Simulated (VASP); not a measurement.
Computed with r2SCAN meta-GGA, VASP's PBE PAW potentials (set 64) (plane waves; VASP).

A VASP calculation is set up with these files.

KPOINTS_OPT:
```
k-points along high-symmetry lines
8
Line-mode
Reciprocal
  0.000000   0.000000   0.000000 ! GAMMA
  0.000000   0.500000   0.000000 ! X

  0.000000   0.500000   0.000000 ! X
  0.500000   0.500000   0.000000 ! M

  0.500000   0.500000   0.000000 ! M
  0.000000   0.000000   0.000000 ! GAMMA

  0.000000   0.000000   0.000000 ! GAMMA
  0.500000   0.500000   0.500000 ! R

  0.500000   0.500000   0.500000 ! R
  0.000000   0.500000   0.000000 ! X

  0.500000   0.500000   0.500000 ! R
  0.500000   0.500000   0.000000 ! M

  0.500000   0.500000   0.000000 ! M
  0.500000   0.000000   0.000000 ! X_1
```

**KPOINTS**
```
Automatic mesh
0
gamma
7 7 7
0 0 0
```

File POSCAR:
```
FeGe
1
    4.7068620682    -0.0000000000     0.0000000000
    0.0000000000     4.7068620682     0.0000000000
    0.0000000000     0.0000000000     4.7068620682
Fe Ge
4 4
Direct
  0.1347401880   0.1347401880   0.1347401880
  0.3652598120   0.8652598120   0.6347401880
  0.6347401880   0.3652598120   0.8652598120
  0.8652598120   0.6347401880   0.3652598120
  0.8445494941   0.8445494941   0.8445494941
  0.6554505059   0.1554505059   0.3445494941
  0.3445494941   0.6554505059   0.1554505059
  0.1554505059   0.3445494941   0.6554505059
```

### INCAR
```
ISIF=2   # forces and stress, cell fixed
LWAVE=F
LCHARG=F
EDIFF=1E-7   # SCF stop (eV)
ISMEAR=-5
METAGGA=R2SCAN
LEFG=T
ENCUT=400
LREAL=F   # projection in real space or not
ISPIN=2
NEDOS=601   # DOS grid
LMIXTAU=T
LORBIT=11   # lm-projected
SYSTEM=FeGe
NELM=100
PREC=Accurate
LMAXMIX=4   # l cut-off of mixed one-centre charges
ALGO=Normal   # blocked Davidson
LASPH=T
```

POTCAR, in this order: Fe Ge_d (PBE.64 set). Program: vasp_std. The INCAR's line for the spin-polarised start is left out here.

The run has a spin-polarised start. For a metal the tetrahedron method with Blöchl corrections gives inexact stress and forces.

Question: What does the run give for the energy per atom (σ→0), cell moment, band gap (over mesh and band path)?

Answer: 
```yaml
energy per atom (σ→0): -14.011 eV/atom
cell_moment: 7.94 μB
band gap (over mesh and band path): none (metal, semimetal or under 0.01 eV)
```

### OSZICAR
```
...
DAV:  22    -0.112088205187E+03    0.12003E-05   -0.34396E-08  2888   0.159E-03    0.828E-04
DAV:  23    -0.112088206319E+03   -0.11313E-05   -0.20991E-08  2824   0.168E-03    0.468E-04
DAV:  24    -0.112088206159E+03    0.15929E-06   -0.85861E-09  2792   0.109E-03    0.117E-04
DAV:  25    -0.112088206174E+03   -0.15159E-07   -0.26867E-09  2784   0.353E-04
   1 F= -.11208821E+03 E0= -.11208821E+03  d E =0.000000E+00  mag=     7.9394
       N       E                     dE             ncg
       N       E                     dE             ncg
       N       E                     dE             ncg
```

The structure comes from a computed database's FeGe entry (P2_13); how it stands against other phases isn't given here. It was relaxed first.
